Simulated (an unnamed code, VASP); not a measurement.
## CoTe (NiAs prototype): VASP beside the unnamed code

Aim: how closely do two programs agree when they are given the same cell, functional and k mesh? The cell is invented: As first built, before any earlier steps moved the atoms or strained the cell (in the runner's words): NiAs prototype, lattice guessed from radii. It may not be a known or stable phase. The cell is taken from a series of runs on this material, whose earlier steps may have relaxed, scaled, displaced or heated it; both programs get it as it stands.

Calculated with the unnamed code; plane waves, with VASP 6.6.1 beside it; PBE0.

## 1. The starting structure

It takes space group P6_3/mmc (No. 194, hexagonal). Conventional cell: a = 4.161 Å, b = 4.161 Å, c = 5.271 Å, α = 90.00°, β = 90.00°, γ = 120.00°. Nearest to Co lie 2 Co at 2.64 Å and 6 Te at 2.74 Å. Nearest to Te lie 6 Co at 2.74 Å. As first built, before any earlier steps moved the atoms or strained the cell (in the runner's words): NiAs prototype, lattice guessed from radii. Farther neighbours and most contacts between anions are not listed.

## 2. The unnamed code: single point, PBE0

The unnamed code runs on its default PAW (the set named soft_2) files.

A single point takes one fixed geometry, so differences don't come from the geometry; what else differs is listed under the comparison.

input.yaml

```yaml
crystal:
  lattice:
    - [4.161063523, 0.0, 0.0]
    - [-2.080531761, 3.603586718, 0.0]
    - [0.0, 0.0, 5.271396551]
  atoms:
    - { symbol: Co, position: [0.0, 0.0, 0.0], spin: 3.0 }
    - { symbol: Co, position: [0.0, 0.0, 0.5], spin: 3.0 }
    - { symbol: Te, position: [0.333333333, 0.666666667, 0.25] }
    - { symbol: Te, position: [0.666666667, 0.333333333, 0.75] }
magnetization:
  spin_polarized: true
kpoints:
  mp_grid: { grid: [5, 5, 3] }
hamiltonian:
  xc: pbe0
scf:
  occupations: { method: fermi_dirac, width: 0.05 }
output:
  eigenvalues: true
```

Launch:

```console
$ dft run input.yaml --threads 4 --pin off --max-ram 8192MiB --backend cpu --events-out ev --progress --plain --runs-dir out
```

Numbers of over 12 decimals in the logs are rounded to 6 here.

Log:

```text
Engine: dft, aarch64-unknown-linux-gnu
Pseudopotentials: kind: paw
Pseudopotential: Co, paw, valence charge 17, recommended cutoff 420 eV (normal), Co.paw
Pseudopotential: Te, paw, valence charge 16, recommended cutoff 420 eV (normal), Te.paw
Functional definition: PBE0
  parameter a = 0.25
  parameter kappa = 0.804
  parameter beta = 0.066725
  exchange = (1 - a)*pbe_x(kappa = kappa, mu = beta*pi^2/3) + a*exact_x
  correlation = pbe_c(beta = beta)
Crystal: 4 atoms, lattice volume = 79.043 Å³
Basis set: ecut = 420 eV, 1535 PW (Γ)
Bands: 44, of which v1, the nominal top of the filled ones, is band 33 counted from 1 (32 counted from 0)
Symmetry: 24 space group operations
Space group: P63/mmc (ITA 194), of the structure as read, at distance tolerance 4.3e-5 Å
Magnetic group: BNS 194.263 (UNI 1493), of the structure as read, at distance tolerance 4.3e-5 Å
k-points: 10 of 75
Non-local potential: Co, projectors of the file, l = 0: 3, l = 1: 2, l = 2: 3, l = 3: 1
Non-local potential: Te, projectors of the file, l = 0: 2, l = 1: 2, l = 2: 2, l = 3: 2
PAW form: soft (Blöchl's): semilocal exchange-correlation on the pseudo side does not see the compensation charge
PAW frozen core: Co, regenerated for the run's functional, and the local potential with it (the file was generated under x = pbe(κ = 0.804, μ = 0.219515), c = pbe(β = 0.066725))
PAW frozen core: Te, regenerated for the run's functional, and the local potential with it (the file was generated under x = pbe(κ = 0.804, μ = 0.219515), c = pbe(β = 0.066725))
PAW one-centre angular grid: Co, 590 points (default); XC on 64 Gauss nodes
PAW one-centre angular grid: Te, 590 points (default); XC on 64 Gauss nodes
Initial density: superposition of atomic densities (chi_scale 0.1, normalization cell)
Starting moments: Σ|m| = 6 μB on 2 of 4 sites
Initial wavefunctions: pseudopotential atomic-orbital guess
Functional: x = pbe(κ = 0.804, μ = 0.219515), c = pbe(β = 0.066725), warm-up for x = 0.75 pbe(κ = 0.804, μ = 0.219515) + 0.25 exact, c = pbe(β = 0.066725)
iter 1 solved again at ethr=4.74e-2 eV; its pass at ethr=1.00e-1 eV (dr2=3.13e1 eV) is discarded
SCF iter   1: F=—  HF=-24214.011239 eV  |F-HF|=—  |Δ(HF+E_count)|=         —  Δρ=2.29e-1 (↑4.63e-2 ↓2.29e-1)  dr2=3.14e1  dr2_m=1.28e1  M=1.719 μB ∫|m|=1.995 μB  β_m=0.30  ethr=4.74e-2  ⟨swp⟩=2.1  Hψ=4329  notcnv=0
preconditioner: auto → Kerker (q_TF=auto, 2.648 Å⁻¹)  [metal: Δε(μ)=0.035 eV  Ē_g=9.636 eV  σ=0.050 eV  W_gap=0.17  n_scr=22 (ndim 8)  ℏωp=22.9 eV  f_vac=0.000  D(μ)=2.80/eV (n_scr^D=22)]
spin=Collinear: Kerker preconditioning applied to the charge; magnetization (m = ρ↑ − ρ↓) channel mixes plain (no charge-response kernel on spin).
SCF iter   2: F=—  HF=-24212.373161 eV  |F-HF|=—  |Δ(HF+E_count)|=    1.64e0  Δρ=8.52e-2 (↑8.52e-2 ↓2.98e-2)  dr2=3.15e0  dr2_m=1.20e0  M=3.357 μB ∫|m|=3.452 μB  β_m=0.30  ethr=4.74e-2  ⟨swp⟩=3.1  Hψ=1861  notcnv=0
SCF iter   3: F=—  HF=-24212.034234 eV  |F-HF|=—  |Δ(HF+E_count)|=   3.39e-1  Δρ=5.83e-2 (↑5.04e-2 ↓5.83e-2)  dr2=1.46e0  dr2_m=1.98e0  M=2.556 μB ∫|m|=2.800 μB  β_m=0.30  ethr=4.78e-3  ⟨swp⟩=3.5  Hψ=2034  notcnv=0  defer=4
SCF iter   4: F=—  HF=-24212.031108 eV  |F-HF|=—  |Δ(HF+E_count)|=   3.13e-3  Δρ=3.10e-2 (↑3.10e-2 ↓1.49e-2)  dr2=1.68e0  dr2_m=1.08e-1  M=3.434 μB ∫|m|=3.506 μB  β_m=1.00  ethr=2.21e-3  ⟨swp⟩=4.5  Hψ=2312  notcnv=0
iter 5 solved again at ethr=8.60e-5 eV; its pass at ethr=2.21e-3 eV (dr2=5.67e-2 eV) is discarded
SCF iter   5: F=—  HF=-24211.932344 eV  |F-HF|=—  |Δ(HF+E_count)|=   9.88e-2  Δρ=1.87e-2 (↑1.87e-2 ↓1.27e-2)  dr2=5.05e-2  dr2_m=1.71e-1  M=2.935 μB ∫|m|=3.124 μB  β_m=0.30  ethr=8.60e-5  ⟨swp⟩=4.1  Hψ=3638  notcnv=0  defer=5
eigensolver tolerance schedule: the retry pair's looser diagonalisation over-reported the residual by 0.12 of it (diagonalisation noise at 0.13 of the residual, at the tolerance the schedule requests for it); recorded, not acted on — ethr = c·dr2/N_el stays at c = 1.0e-1
SCF iter   6: F=—  HF=-24211.948250 eV  |F-HF|=—  |Δ(HF+E_count)|=   1.59e-2  Δρ=1.65e-2 (↑1.31e-2 ↓1.65e-2)  dr2=7.63e-3  dr2_m=1.58e-1  M=2.821 μB ∫|m|=3.022 μB  β_m=0.30  ethr=7.66e-5  ⟨swp⟩=3.1  Hψ=1950  notcnv=0  defer=4
Mixer restart at iter 6: flushing history
spin-set hold released at iteration 6 (site moments contracting): the magnetisation degrees of freedom join the quasi-Newton model from the next iteration; the mixer history was flushed
SCF iter   7: F=—  HF=-24211.972353 eV  |F-HF|=—  |Δ(HF+E_count)|=   2.41e-2  Δρ=1.72e-2 (↑1.11e-2 ↓1.72e-2)  dr2=2.52e-2  dr2_m=1.44e-1  M=2.727 μB ∫|m|=2.932 μB  β_m=0.54  ethr=1.16e-5  ⟨swp⟩=3.2  Hψ=1850  notcnv=0
[...]
Frozen-core exchange: fock
[...]
preconditioner: auto → none  [insulator: Δε(μ)=0.328 eV  Ē_g=11.671 eV  σ=0.050 eV  W_gap=0.51  n_scr=22 (ndim 8)  ℏωp=22.9 eV  f_vac=0.017  D(μ)=0.43/eV (n_scr^D=0)]
[...]
SCF 9 stopped early in 5 iterations: F = -24216.621091 eV  dr2 = 2.13e-5
hybrid outer 8: dexx = +8.478e-4 eV, tail = inf eV, Δε = 1.68e-1 eV (about 2.79e-1 eV left of the loop's levels)
Frozen-core exchange: fock
[...]
preconditioner: auto → none  [insulator: Δε(μ)=0.309 eV  Ē_g=11.684 eV  σ=0.050 eV  W_gap=0.51  n_scr=22 (ndim 8)  ℏωp=22.9 eV  f_vac=0.017  D(μ)=0.43/eV (n_scr^D=0)]
[...]
Mixer restart at iter 6: flushing history
SCF iter   7: F=—  HF=-24216.621194 eV  |F-HF|=—  |Δ(HF+E_count)|=   5.91e-6  Δρ=5.20e-5 (↑1.15e-5 ↓5.20e-5)  dr2=1.98e-6  dr2_m=6.16e-7  M=2.536 μB ∫|m|=4.222 μB  β_m=0.72  ethr=8.48e-12  ⟨swp⟩=5.5  Hψ=2793  notcnv=0
SCF iter   8: F=—  HF=-24216.621196 eV  |F-HF|=—  |Δ(HF+E_count)|=   2.66e-6  Δρ=3.96e-5 (↑8.14e-6 ↓3.96e-5)  dr2=1.19e-6  dr2_m=3.91e-7  M=2.536 μB ∫|m|=4.222 μB  β_m=0.44  ethr=8.48e-12  ⟨swp⟩=5.2  Hψ=2700  notcnv=0  defer=1
SCF iter   9: F=—  HF=-24216.621199 eV  |F-HF|=—  |Δ(HF+E_count)|=   3.11e-6  Δρ=2.33e-5 (↑7.71e-6 ↓2.33e-5)  dr2=4.82e-7  dr2_m=1.37e-7  M=2.536 μB ∫|m|=4.222 μB  β_m=0.76  ethr=8.48e-12  ⟨swp⟩=5.6  Hψ=3011  notcnv=0
SCF iter  10: F=—  HF=-24216.621202 eV  |F-HF|=—  |Δ(HF+E_count)|=   2.07e-6  Δρ=2.32e-5 (↑2.32e-5 ↓1.32e-5)  dr2=7.46e-7  dr2_m=2.79e-8  M=2.536 μB ∫|m|=4.222 μB  β_m=0.57  ethr=8.48e-12  ⟨swp⟩=5.7  Hψ=3195  notcnv=0
SCF iter  11: F=—  HF=-24216.621201 eV  |F-HF|=—  |Δ(HF+E_count)|=   5.70e-8  Δρ=5.22e-6 (↑3.20e-6 ↓5.22e-6)  dr2=6.12e-9  dr2_m=1.27e-8  M=2.536 μB ∫|m|=4.222 μB  β_m=0.78  ethr=8.48e-12  ⟨swp⟩=5.0  Hψ=2702  notcnv=0  defer=1
SCF iter  12: F=—  HF=-24216.621201 eV  |F-HF|=—  |Δ(HF+E_count)|=   1.88e-8  Δρ=1.73e-6 (↑1.62e-6 ↓1.73e-6)  dr2=5.80e-10  dr2_m=1.99e-9  M=2.536 μB ∫|m|=4.222 μB  β_m=0.89  ethr=3.53e-12  ⟨swp⟩=4.7  Hψ=2405  notcnv=0  defer=1
SCF iter  13: F=-24216.621201 eV  HF=-24216.621201 eV  |F-HF|=1.24e-10  |Δ(HF+E_count)|=   2.57e-9  Δρ=3.12e-7 (↑3.12e-7 ↓1.87e-7)  dr2=1.14e-10  dr2_m=2.20e-11  M=2.536 μB ∫|m|=4.222 μB  ethr=2.50e-12 (applied; sched 1.00e-12)  ⟨swp⟩=4.1  Hψ=2338  notcnv=0
SCF 10 converged in 13 iterations: F = -24216.621201 eV  dr2 = 1.14e-10
hybrid outer 9: dexx = +1.849e-4 eV, tail = 2.83e-5 eV, magnetization grown 1.0065 times (not accepted), Δε = 1.53e-2 eV (about 3.52e-3 eV left of the loop's levels)
Frozen-core exchange: fock
SCF iter   1: F=—  HF=-24216.621201 eV  |F-HF|=—  |Δ(HF+E_count)|=         —  Δρ=1.93e-6 (↑1.37e-6 ↓1.93e-6)  dr2=4.61e-9  dr2_m=1.28e-9  M=2.536 μB ∫|m|=4.222 μB  β_m=0.30  ethr=2.19e-9  ⟨swp⟩=3.4  Hψ=2044  notcnv=0
preconditioner: auto → none  [insulator: Δε(μ)=0.311 eV  Ē_g=11.685 eV  σ=0.050 eV  W_gap=0.52  n_scr=22 (ndim 8)  ℏωp=22.9 eV  f_vac=0.017  D(μ)=0.44/eV (n_scr^D=0)]
SCF iter   2: F=-24216.621201 eV  HF=-24216.621201 eV  |F-HF|=5.68e-10  |Δ(HF+E_count)|=   7.63e-9  Δρ=2.36e-6 (↑7.74e-7 ↓2.36e-6)  dr2=2.35e-9  dr2_m=1.54e-9  M=2.536 μB ∫|m|=4.222 μB  ethr=3.37e-12  ⟨swp⟩=4.2  Hψ=2245  notcnv=0  defer=1
SCF 11 converged in 2 iterations: F = -24216.621201 eV  dr2 = 2.35e-9
hybrid outer 10: dexx = +9.122e-9 eV, tail = 5.64e-8 eV, Δε = 3.07e-4 eV (about 2.06e-4 eV left of the loop's levels)
this state was not tested for a lower state beside it, because the functional holds exact exchange (a hybrid, or Hartree-Fock), whose exchange loop this test does not read (fock_operator); the stability check (scf.self_checks: high) cannot read this state: a pseudopotential is PAW: the check reads norm-conserving sets alone
hybrid SCF converged: 10 outer / 76 inner (+36 warm-up), last move |dexx| = 9.12e-9 eV, tail = 5.64e-8 eV
Magnetization: 2.5356 μB (34.2678 up, 31.7322 down)
Absolute magnetization: 4.2242 μB (∫|ρ↑−ρ↓|, with the PAW one-centre terms)
Spin contamination: 0.6854 ħ² per cell (⟨S²⟩ above its minimum at these occupations)
Per-site moments (μB) at R_I (Å): [(1.678601, 1.087226), (1.678601, 1.087226), (-0.239300, 1.130296), (-0.239300, 1.130296)]
Free energy (F): -24216.621201 eV
Frozen-core exchange: fock
Harris-Foulkes:  -24216.621201 eV  (|F-HF|=5.68e-10)
Internal energy: -24216.617815 eV  (E = F + TS)
E sigma→0 (E₀):  -24216.619508 eV
Entropy (-TS):   -0.003385 eV (-0.846 meV/atom)
Fermi energy:    12.952675 eV
--- Per-component energies (eV) ---
  E_band       = -1242.210649
  E_kinetic    = 1263.955971
  E_local      = -9235.459267  (includes V_loc(G=0)·N_el)
  E_nonlocal   = 317.143604
  E_hartree    = 4502.121182
  E_xc         = -433.368766
  E_vxc        = -472.671475  (∫ρ·V_xc dr)
  E_exx        = -288.601998  (= α·E_x^exact, valence–valence)
  E_paw        = -12222.210248  (= ΣΔE_a)
  E_vpaw       = -1542.217526  (= ΣTr[D̂ρ^β])
  E_aug_tail   = -0.000179  (compensation charges beyond the density's cutoff)
  E_ewald      = -8119.428855
  E_core_change = -0.769260  (= ΣΔE_core)
  E_smearing   = -0.003385  (= −TS)
  E_closure    = -0.000000  (closes the sum)
  Σ components = -24216.621201   (vs F -24216.621201, Δ=3.64e-12)
--- Band table (eV; the first three rows and the last of 20) ---
  k-point 0 ↑: bands = [... 29 lower, 9.7403, 11.4259, 11.7822, 11.7822, 14.0629, 14.0629, 15.5141, 15.9232, ... 7 higher]
  k-point 1 ↑: bands = [... 29 lower, 9.4580, 10.8754, 12.5689, 12.6076, 12.6076, 13.8735, 13.8735, 17.1102, ... 7 higher]
  k-point 2 ↑: bands = [... 29 lower, 9.7703, 9.9301, 10.7595, 11.2460, 12.3493, 14.7553, 15.0231, 17.4795, ... 7 higher]
  k-point 9 ↓: bands = [... 29 lower, 11.0705, 11.1238, 11.8724, 16.3587, 16.4430, 17.3903, 17.6540, 18.9840, ... 7 higher]
```

It took 75 s on 4 threads of Arm Neoverse V1, shared host; peak memory 1.4 GiB.

The column dr2 measures how far the density is from self-consistency, as an energy; F and HF (Harris–Foulkes) agree once it is small.

(Continued in part 2 of 2.)

[Lines on the potential files, build, host, timing and source positions are cut from VASP's logs without a mark.]

[Logs are printed without paths, hosts, clocks, repeated set-up lines and the standing remarks that a program may print on its own settings, such as how far it seeks lower states.]

[Hosts, paths, dates, database ids (printed as entryN), source tags and the programs' standing remarks are cut or masked in the printed files.]

[VASP runs that did not converge can be left out without a line of their own.]
